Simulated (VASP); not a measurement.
# YbCu4Au: structure and properties in VASP, part 9 of 12

Wanted: the relaxed cell of YbCu4Au and its properties. Left out of this account: 1 further run (vcrelax: its energy ran away). The start is a computed cell from the Materials Project.

VASP 6.6.1, plane waves and PAW; the level of theory is named at each step.

Still holding for the runs below: This run allows spin, but its moments start at zero, where symmetry between the spins tends to hold them. Its electron count is odd, so without a moment it is a metal by construction. DFT+U on an f shell has many metastable occupations, and no search among them was made. A U on the itinerant d states of such a compound is hard to justify; it moves the bands at the Fermi level.

So far. Step 8 (Density, ELF and potential (LDA + U)): In this run the pressure is -0.31 GPa, with stress components up to 0.31 GPa and forces up to 0.004 eV/Å, so either the cell is not fully relaxed at these settings or the loop stopped before the stress settled. Step 9 (Bands along the symmetry lines (LDA + U)): At the settings of the relaxation, from a rebuilt basis or a loop that stopped before the stress settled, the cell is under a pressure of 0.4 GPa.

## Step 10: Density of states (LDA + U)

Level of this step: LDA, DFT+U (Cu d 4 eV, Yb f 5 eV), zero-moment start; plane waves and PAW (Yb, Cu, Au) (VASP).

Here the states are counted by energy and projected on the atoms. The mesh is finer than in the run before.

Contents of INCAR:

```
SYSTEM = YbCu4Au
PREC = Accurate
ENCUT = 450
EDIFF = 1E-06
NELM = 150
ISMEAR = -5
SIGMA = 0.2
LREAL = .FALSE.
ALGO = Normal
GGA = CA
NBANDS = 61
ISPIN = 2
MAGMOM = -0 -0 -0 -0 -0 0
LDAU = .TRUE.
LDAUTYPE = 2
LDAUL = 3 2 -1
LDAUU = 5 4 0
LDAUJ = 0 0 0
LDAUPRINT = 1
LASPH = .TRUE.
LMAXMIX = 6
AMIX = 0.2
BMIX = 1E-04
AMIX_MAG = 0.8
BMIX_MAG = 1E-04
LORBIT = 11
LWAVE = .FALSE.
LCHARG = .FALSE.
KPAR = 8
NEDOS = 2001
```

Contents of POSCAR:

```
YbCu4Au
1.0
    0.0000000000      3.4508914945      3.4508914945
    3.4508914945      0.0000000000      3.4508914945
    3.4508914945      3.4508914945      0.0000000000
Yb Cu Au
1 4 1
Direct
    0.0000000000      0.0000000000      0.0000000000
    0.3755519436      0.3755519436      0.3755519436
    0.8733441692      0.3755519436      0.3755519436
    0.3755519436      0.3755519436      0.8733441692
    0.3755519436      0.8733441692      0.3755519436
    0.7500000000      0.7500000000      0.7500000000
```

Contents of KPOINTS:

```
Automatic mesh
0
Gamma
8 8 8
0 0 0
```

PAW data sets: Yb, Cu and Au (PBE family, release 64).

The run is started by

```sh
$ mpirun -np 8 vasp_std
```

Output:

```text
[... set-up lines as in an earlier step ...]
 entering main loop
       N       E                     dE             d eps       ncg     rms          rms(c)
DAV:   1     0.724023803200E+03    0.72402E+03   -0.25494E+04 11157   0.656E+03
DAV:   2     0.160311686934E+03   -0.56371E+03   -0.49152E+03  9218   0.934E+02
DAV:   3    -0.451841356088E+01   -0.16483E+03   -0.15359E+03  7788   0.257E+02
DAV:   4    -0.239105704799E+02   -0.19392E+02   -0.18943E+02  8544   0.985E+01
DAV:   5    -0.277934732660E+02   -0.38829E+01   -0.38619E+01 13311   0.350E+01    0.657E+01
DAV:   6    -0.241237906383E+02    0.36697E+01   -0.13664E+01 13478   0.348E+02    0.403E+01
DAV:   7    -0.258001764026E+02   -0.16764E+01   -0.59228E+01 10671   0.156E+02    0.281E+01
DAV:   8    -0.246715124708E+02    0.11287E+01   -0.24845E+00 12569   0.622E+01    0.198E+01
DAV:   9    -0.237947846576E+02    0.87673E+00   -0.80677E+00 10094   0.395E+02    0.164E+01
DAV:  10    -0.240444870138E+02   -0.24970E+00   -0.33000E+01 10975   0.102E+02    0.125E+01
DAV:  11    -0.238458923782E+02    0.19859E+00   -0.46345E-01 12240   0.353E+01    0.133E+01
DAV:  12    -0.248124025295E+02   -0.96651E+00   -0.66394E-01 10110   0.124E+02    0.111E+01
DAV:  13    -0.244455737006E+02    0.36683E+00   -0.14551E-01 11619   0.369E+01    0.141E+01
DAV:  14    -0.246941927185E+02   -0.24862E+00   -0.82587E-02 12851   0.291E+01    0.133E+01
DAV:  15    -0.249078858875E+02   -0.21369E+00   -0.38842E-02 13022   0.222E+01    0.149E+01
DAV:  16    -0.256710265351E+02   -0.76314E+00   -0.18738E-01 10229   0.637E+01    0.141E+01
DAV:  17    -0.250717359494E+02    0.59929E+00   -0.11945E-01 10691   0.359E+01    0.140E+01
DAV:  18    -0.254226620618E+02   -0.35093E+00   -0.44557E-02 10673   0.278E+01    0.139E+01
DAV:  19    -0.249815754669E+02    0.44109E+00   -0.67099E-02 10395   0.325E+01    0.141E+01
DAV:  20    -0.266984208328E+02   -0.17168E+01   -0.77885E-01  9372   0.130E+02    0.156E+01
DAV:  21    -0.282131763370E+02   -0.15148E+01   -0.70342E-01 11613   0.332E+01    0.120E+01
DAV:  22    -0.250060284210E+02    0.32071E+01   -0.20496E+00 11024   0.475E+01    0.206E+01
DAV:  23    -0.247961836208E+02    0.20984E+00   -0.42023E-01 11516   0.220E+01    0.355E+01
DAV:  24    -0.246867532252E+02    0.10943E+00   -0.40012E-02 13576   0.109E+01    0.357E+01
DAV:  25    -0.243918411042E+02    0.29491E+00   -0.41270E-02 10535   0.321E+01    0.340E+01
DAV:  26    -0.234634141600E+02    0.92843E+00   -0.66441E-01  9905   0.141E+02    0.247E+01
DAV:  27    -0.232301349747E+02    0.23328E+00   -0.38549E-01 13287   0.411E+01    0.216E+01
DAV:  28    -0.230158217138E+02    0.21431E+00   -0.43996E-01 10934   0.435E+01    0.510E+00
DAV:  29    -0.230307023553E+02   -0.14881E-01   -0.15869E-01 10839   0.247E+00    0.701E+00
DAV:  30    -0.230392905374E+02   -0.85882E-02   -0.35107E-02 12352   0.569E+00    0.733E+00
[...]
DAV:  60    -0.230249175886E+02    0.46074E-05   -0.85501E-06  8910   0.946E-02    0.259E-01
DAV:  61    -0.230249163497E+02    0.12389E-05   -0.52316E-06  8608   0.484E-02    0.261E-01
DAV:  62    -0.230249458190E+02   -0.29469E-04   -0.38054E-05  8458   0.202E-01    0.154E-01
DAV:  63    -0.230249351977E+02    0.10621E-04   -0.52751E-06  7547   0.689E-02    0.157E-01
DAV:  64    -0.230249483687E+02   -0.13171E-04   -0.54020E-06  5431   0.676E-02    0.649E-02
DAV:  65    -0.230249513170E+02   -0.29483E-05   -0.18441E-06  6788   0.121E-02    0.285E-02
DAV:  66    -0.230249525902E+02   -0.12733E-05   -0.49937E-07  4343   0.747E-03    0.676E-03
DAV:  67    -0.230249473902E+02    0.52000E-05   -0.91307E-07  3933   0.323E-02    0.754E-03
DAV:  68    -0.230249440757E+02    0.33145E-05   -0.48641E-07  3988   0.224E-02    0.114E-02
DAV:  69    -0.230249459462E+02   -0.18705E-05   -0.14874E-07  3823   0.117E-02    0.527E-03
DAV:  70    -0.230249472966E+02   -0.13504E-05   -0.12299E-07  3833   0.619E-03    0.280E-03
DAV:  71    -0.230249466440E+02    0.65259E-06   -0.80616E-08  3773   0.754E-03
   1 F= -.23024947E+02 E0= -.23024947E+02  d E =0.000000E+00  mag=     0.0000
 -----------------------------------------------------------------------------
|                                                                             |
|           W    W    AA    RRRRR   N    N  II  N    N   GGGG   !!!           |
|           W    W   A  A   R    R  NN   N  II  NN   N  G    G  !!!           |
|           W    W  A    A  R    R  N N  N  II  N N  N  G       !!!           |
|           W WW W  AAAAAA  RRRRR   N  N N  II  N  N N  G  GGG   !            |
|           WW  WW  A    A  R   R   N   NN  II  N   NN  G    G                |
|           W    W  A    A  R    R  N    N  II  N    N   GGGG   !!!           |
|                                                                             |
|     Tetrahedron method does not include variations of the Fermi             |
|     occupations, so forces and stress will be inaccurate. We suggest        |
|     using a different smearing scheme ISMEAR = 1 or 2 for metals in         |
|     relaxations.                                                            |
|                                                                             |
 -----------------------------------------------------------------------------
```

Run time: 96 s. Hardware: 8 MPI ranks of Intel Xeon 6975P-C (Granite Rapids), shared host; peak memory 3.2 GiB.

From OUTCAR (step 10):

```text
   k-points           NKPTS =     29   k-points in BZ     NKDIM =     29   number of bands    NBANDS=     61

   NELECT =      79.0000    total number of electrons

atom =   1  type =  1  l = 3

 onsite density matrix

spin component  1

  0.9812 -0.0000  0.0005 -0.0000 -0.0000  0.0000 -0.0000
 -0.0000  0.9830  0.0000  0.0000  0.0000 -0.0000  0.0000
  0.0005  0.0000  0.9809  0.0000 -0.0000 -0.0000 -0.0000
 -0.0000  0.0000  0.0000  0.9816  0.0000 -0.0000  0.0000
 -0.0000  0.0000 -0.0000  0.0000  0.9809  0.0000 -0.0005
  0.0000 -0.0000 -0.0000 -0.0000  0.0000  0.9806  0.0000
 -0.0000  0.0000 -0.0000  0.0000 -0.0005  0.0000  0.9812

spin component  2

 occupancies and eigenvectors

  o =  0.9806  v =  0.0000  0.0000  0.0000  0.0000  0.0000  0.0000  0.0000 -0.6124  0.0000  0.7906 -0.0000 -0.0005 -0.0000 -0.0004      0.0000  0.0000  0.0000  0.0000  0.0000  0.0000  0.0000  0.0000  0.0000  0.0000  0.0000  0.0000  0.0000  0.0000
  o =  0.9806  v =  0.0000  0.0000  0.0000  0.0000  0.0000  0.0000  0.0000 -0.0004 -0.0000  0.0005 -0.0000  0.7906  0.0035  0.6124      0.0000  0.0000  0.0000  0.0000  0.0000  0.0000  0.0000  0.0000  0.0000  0.0000  0.0000  0.0000  0.0000  0.0000
  o =  0.9806  v =  0.0000  0.0000  0.0000  0.0000  0.0000  0.0000  0.0000  0.0000  0.0000 -0.0000  0.0000 -0.0028  1.0000 -0.0021      0.0000  0.0000  0.0000  0.0000  0.0000  0.0000  0.0000  0.0000  0.0000  0.0000  0.0000  0.0000  0.0000  0.0000
  o =  0.9806  v = -0.6124  0.0000  0.7906 -0.0000 -0.0002  0.0000 -0.0002  0.0000  0.0000  0.0000  0.0000  0.0000  0.0000  0.0000      0.0000  0.0000  0.0000  0.0000  0.0000  0.0000  0.0000  0.0000  0.0000  0.0000  0.0000  0.0000  0.0000  0.0000
  o =  0.9806  v = -0.0002 -0.0000  0.0002 -0.0000  0.7906 -0.0037  0.6124  0.0000  0.0000  0.0000  0.0000  0.0000  0.0000  0.0000      0.0000  0.0000  0.0000  0.0000  0.0000  0.0000  0.0000  0.0000  0.0000  0.0000  0.0000  0.0000  0.0000  0.0000
  o =  0.9806  v = -0.0000 -0.0000  0.0000  0.0000 -0.0029 -1.0000 -0.0022  0.0000  0.0000  0.0000  0.0000  0.0000  0.0000  0.0000      0.0000  0.0000  0.0000  0.0000  0.0000  0.0000  0.0000  0.0000  0.0000  0.0000  0.0000  0.0000  0.0000  0.0000
  o =  0.9816  v =  0.0000  0.0000  0.0000  0.0000  0.0000  0.0000  0.0000 -0.0000 -0.0000 -0.0000  1.0000  0.0002 -0.0000 -0.0003      0.0000  0.0000  0.0000  0.0000  0.0000  0.0000  0.0000  0.0000  0.0000  0.0000  0.0000  0.0000  0.0000  0.0000
  o =  0.9816  v =  0.0000  0.0000  0.0000  0.0000  0.0000  0.0000  0.0000  0.7906  0.0000  0.6124 -0.0000  0.0001 -0.0000 -0.0002      0.0000  0.0000  0.0000  0.0000  0.0000  0.0000  0.0000  0.0000  0.0000  0.0000  0.0000  0.0000  0.0000  0.0000
  o =  0.9816  v =  0.0000  0.0000  0.0000  0.0000  0.0000  0.0000  0.0000 -0.0002  0.0000 -0.0001 -0.0004  0.6124  0.0000 -0.7906      0.0000  0.0000  0.0000  0.0000  0.0000  0.0000  0.0000  0.0000  0.0000  0.0000  0.0000  0.0000  0.0000  0.0000
  o =  0.9816  v =  0.0000  0.0000  0.0000 -1.0000  0.0000 -0.0000 -0.0000  0.0000  0.0000  0.0000  0.0000  0.0000  0.0000  0.0000      0.0000  0.0000  0.0000  0.0000  0.0000  0.0000  0.0000  0.0000  0.0000  0.0000  0.0000  0.0000  0.0000  0.0000
  o =  0.9816  v = -0.0004 -0.0000 -0.0003 -0.0000 -0.6124 -0.0000  0.7906  0.0000  0.0000  0.0000  0.0000  0.0000  0.0000  0.0000      0.0000  0.0000  0.0000  0.0000  0.0000  0.0000  0.0000  0.0000  0.0000  0.0000  0.0000  0.0000  0.0000  0.0000
  o =  0.9816  v =  0.7906  0.0000  0.6124  0.0000 -0.0003 -0.0000  0.0004  0.0000  0.0000  0.0000  0.0000  0.0000  0.0000  0.0000      0.0000  0.0000  0.0000  0.0000  0.0000  0.0000  0.0000  0.0000  0.0000  0.0000  0.0000  0.0000  0.0000  0.0000
  o =  0.9830  v =  0.0000  0.0000  0.0000  0.0000  0.0000  0.0000  0.0000 -0.0000  1.0000 -0.0000  0.0000 -0.0000 -0.0000  0.0000      0.0000  0.0000  0.0000  0.0000  0.0000  0.0000  0.0000  0.0000  0.0000  0.0000  0.0000  0.0000  0.0000  0.0000
[...]
-0.0043  0.0022  0.9362 -0.0022 -0.0000
 -0.0013 -0.0013 -0.0022  0.9335 -0.0037
  0.0000 -0.0037 -0.0000 -0.0037  0.9362

spin component  2

 occupancies and eigenvectors

  o =  0.9286  v =  0.0000  0.0000  0.0000  0.0000  0.0000  0.3728  0.2967  0.3166  0.6695  0.4737      0.0000  0.0000  0.0000  0.0000  0.0000  0.0000  0.0000  0.0000  0.0000  0.0000
  o =  0.9286  v =  0.0000  0.0000  0.0000  0.0000  0.0000  0.5579 -0.6018  0.4737 -0.0440 -0.3166      0.0000  0.0000  0.0000  0.0000  0.0000  0.0000  0.0000  0.0000  0.0000  0.0000
  o =  0.9286  v =  0.4173  0.2464  0.3543  0.6637  0.4462  0.0000  0.0000  0.0000  0.0000  0.0000      0.0000  0.0000  0.0000  0.0000  0.0000  0.0000  0.0000  0.0000  0.0000  0.0000
  o =  0.9286  v =  0.5255 -0.6241  0.4462 -0.0986 -0.3543  0.0000  0.0000  0.0000  0.0000  0.0000      0.0000  0.0000  0.0000  0.0000  0.0000  0.0000  0.0000  0.0000  0.0000  0.0000
  o =  0.9360  v =  0.0000  0.0000  0.0000  0.0000  0.0000 -0.5774 -0.5774 -0.0000  0.5774  0.0000      0.0000  0.0000  0.0000  0.0000  0.0000  0.0000  0.0000  0.0000  0.0000  0.0000
  o =  0.9360  v =  0.5774  0.5774  0.0000 -0.5774  0.0000  0.0000  0.0000  0.0000  0.0000  0.0000      0.0000  0.0000  0.0000  0.0000  0.0000  0.0000  0.0000  0.0000  0.0000  0.0000
  o =  0.9399  v =  0.0000  0.0000  0.0000  0.0000  0.0000 -0.2560 -0.2084  0.4522 -0.4644  0.6862      0.0000  0.0000  0.0000  0.0000  0.0000  0.0000  0.0000  0.0000  0.0000  0.0000
  o =  0.9399  v =  0.0000  0.0000  0.0000  0.0000  0.0000 -0.3885  0.4159  0.6862  0.0274 -0.4522      0.0000  0.0000  0.0000  0.0000  0.0000  0.0000  0.0000  0.0000  0.0000  0.0000
  o =  0.9399  v =  0.2929  0.1665 -0.5174  0.4595 -0.6384  0.0000  0.0000  0.0000  0.0000  0.0000      0.0000  0.0000  0.0000  0.0000  0.0000  0.0000  0.0000  0.0000  0.0000  0.0000
  o =  0.9399  v = -0.3614  0.4344  0.6384  0.0730 -0.5174  0.0000  0.0000  0.0000  0.0000  0.0000      0.0000  0.0000  0.0000  0.0000  0.0000  0.0000  0.0000  0.0000  0.0000  0.0000

 E-fermi :   6.8827

 spin component 1
 k-point     1 :       0.0000    0.0000    0.0000
  band No.  band energies     occupation
    ...
     36       6.0793      1.00000
     37       6.0793      1.00000
     38       6.8308      1.00000
     39       6.8308      1.00000
     40       6.8308      1.00000
     41       7.0253      0.00000
     42       9.6307      0.00000
     43       9.6307      0.00000
     44      10.1243      0.00000
     45      11.7297      0.00000
    ...

 k-point     2 :       0.1250    0.0000    0.0000
  band No.  band energies     occupation
    ...
     35       6.0818      1.00000
     36       6.0822      1.00000
     37       6.0822      1.00000
     38       6.2022      1.00000
     39       6.8764      0.96430
     40       6.8764      0.47194
     41       7.4117      0.00000
     42       9.5373      0.00000
     43       9.5373      0.00000
     44      10.4409      0.00000
    ...

  Total       -0.1623519     -0.1623519     -0.1623519     -0.0000000     -0.0000000     -0.0000000
  in kB       -3.1647848     -3.1647848     -3.1647848     -0.0000000     -0.0000000     -0.0000000
  external PRESSURE =      -3.1647848 kB  Pullay stress =       0.0000000 kB

 POSITION                                       TOTAL-FORCE (eV/Angst)
 -----------------------------------------------------------------------------------
      0.00000      0.00000      0.00000        -0.000000      0.000000      0.000000
      2.59198      2.59198      2.59198         0.016311      0.016311      0.016311
      2.59198      4.30980      4.30980         0.016311     -0.016311     -0.016311
      4.30980      4.30980      2.59198        -0.016311     -0.016311      0.016311
      4.30980      2.59198      4.30980        -0.016311      0.016311     -0.016311
      5.17634      5.17634      5.17634         0.000000      0.000000      0.000000
 -----------------------------------------------------------------------------------
    total drift:                                0.000001      0.000001      0.000003

  FREE ENERGIE OF THE ION-ELECTRON SYSTEM (eV)
  ---------------------------------------------------
  free  energy   TOTEN  =       -23.0249466440 eV

  energy  without entropy=      -23.0249466440  energy(sigma->0) =      -23.02494664

 magnetization (x)
# of ion       s       p       d       f       tot
--------------------------------------------------
    1        0.000   0.000   0.000  -0.000   0.000
    2       -0.000   0.000   0.000   0.000   0.000
    3       -0.000   0.000   0.000   0.000   0.000
    4       -0.000   0.000   0.000   0.000   0.000
    5       -0.000   0.000   0.000   0.000   0.000
    6       -0.000   0.000  -0.000   0.000  -0.000
--------------------------------------------------
tot          0.000   0.000   0.000  -0.000   0.000

[... 6 parts as in an earlier step ...]

[... 10 further parts left out ...]
```

With tetrahedra the forces and stress of a metal are not exact derivatives of the energy.

This step gave:

- SCF cycles: 71
- irreducible k-points: 29
- free energy (TOTEN): -23.02 eV
- Fermi energy: 6.883 eV
- pressure: -0.3165 GPa
- DOS at the Fermi level: 4.170 states/eV/cell

The density of states has structure finer than the step of the table below, so its rows give means over 1 eV, whole bins alone (the curve runs from -12.0 to 7.24 eV). Peaks (eV: height): total -5.2: 25.7, -4.7: 26.0, -3.4: 26.1, -0.8: 84.7; Cu d -4.7: 19.8, -4.2: 18.1, -4.0: 15.1, -3.4: 23.2; Yb f -0.8: 82.0; Au d -5.9: 3.21, -5.6: 5.07, -5.2: 9.57, -3.0: 3.57; Cu p 2.7: 0.879, 2.9: 0.906, 3.4: 0.987, 4.7: 0.744.

States under -12.0 eV and over 7.2 eV are left out; both spin channels agree and are summed. The density of states by energy, zero at the Fermi level; means over each step; values in states/eV/cell:

| energy (eV) | total | Cu d | Yb f | Au d | Cu p | Cu s | Au s |
| --- | --- | --- | --- | --- | --- | --- | --- |
| -10 | 0 | 0 | 0 | 0 | 0 | 0 | 0 |
| -9 | 0.0942 | 0.00118 | 0 | 2.1e-5 | 0.00121 | 0.0364 | 0.0128 |
| -8 | 0.495 | 0.0162 | 0 | 0.00495 | 0.0169 | 0.179 | 0.0614 |
| -7 | 1.23 | 0.123 | 1.7e-4 | 0.0889 | 0.0667 | 0.392 | 0.100 |
| -6 | 7.24 | 2.78 | 0.0145 | 2.01 | 0.195 | 0.490 | 0.250 |
| -5 | 13.4 | 8.36 | 0.0353 | 3.04 | 0.246 | 0.154 | 0.0129 |
| -4 | 15.2 | 12.1 | 0.0435 | 1.30 | 0.293 | 0.163 | 0.0158 |
| -3 | 15.3 | 12.5 | 0.0553 | 1.75 | 0.153 | 0.138 | 0.0696 |
| -2 | 2.26 | 0.854 | 0.119 | 0.275 | 0.196 | 0.206 | 0.0966 |
| -1 | 14.6 | 0.403 | 13.1 | 0.149 | 0.201 | 0.131 | 0.0294 |
| 0 | 2.66 | 0.429 | 0.436 | 0.0754 | 0.387 | 0.162 | 0.0139 |
| 1 | 1.52 | 0.207 | 0.0827 | 0.0457 | 0.350 | 0.0648 | 0.0112 |
| 2 | 0.197 | 0.0260 | 8.2e-4 | 0.0225 | 0.0420 | 0.0109 | 3.7e-4 |
| 3 | 3.78 | 0.460 | 0.0172 | 0.285 | 0.677 | 0.222 | 0.0520 |
| 4 | 2.59 | 0.298 | 0.0189 | 0.0924 | 0.305 | 0.108 | 0.136 |
| 5 | 3.40 | 0.373 | 0.0228 | 0.202 | 0.408 | 0.196 | 0.0638 |
| 6 | 0.664 | 0.0836 | 0.00934 | 0.0162 | 0.0722 | 0.0452 | 0.0378 |

The finer mesh and the other smearing move the Fermi level by -0.05 eV from the 6×6×6 run, a small shift, which tests the Fermi level alone. Of the states within 0.3 eV of the Fermi level, the largest shares in the PAW spheres are Cu d 17 %, Cu p 15 % and Yb f 12 %. The rest lies in smaller channels or between the spheres.

(Part 9 of 12 ends here.)

[Lines on the potential files, build, host, timing and source positions are cut from VASP's logs without a mark.]

[Logs are printed without paths, hosts, clocks, repeated set-up lines and the standing remarks that a program may print on its own settings, such as how far it seeks lower states.]

[Hosts, paths, dates, database ids (printed as entryN), source tags and the programs' standing remarks are cut or masked in the printed files.]

[A measured line is paired with the nearest computed mode of its activity, which favours agreement.]

[In band tables of VASP the shares of atoms and orbitals are scaled to a sum of 1 inside the atoms' spheres.]
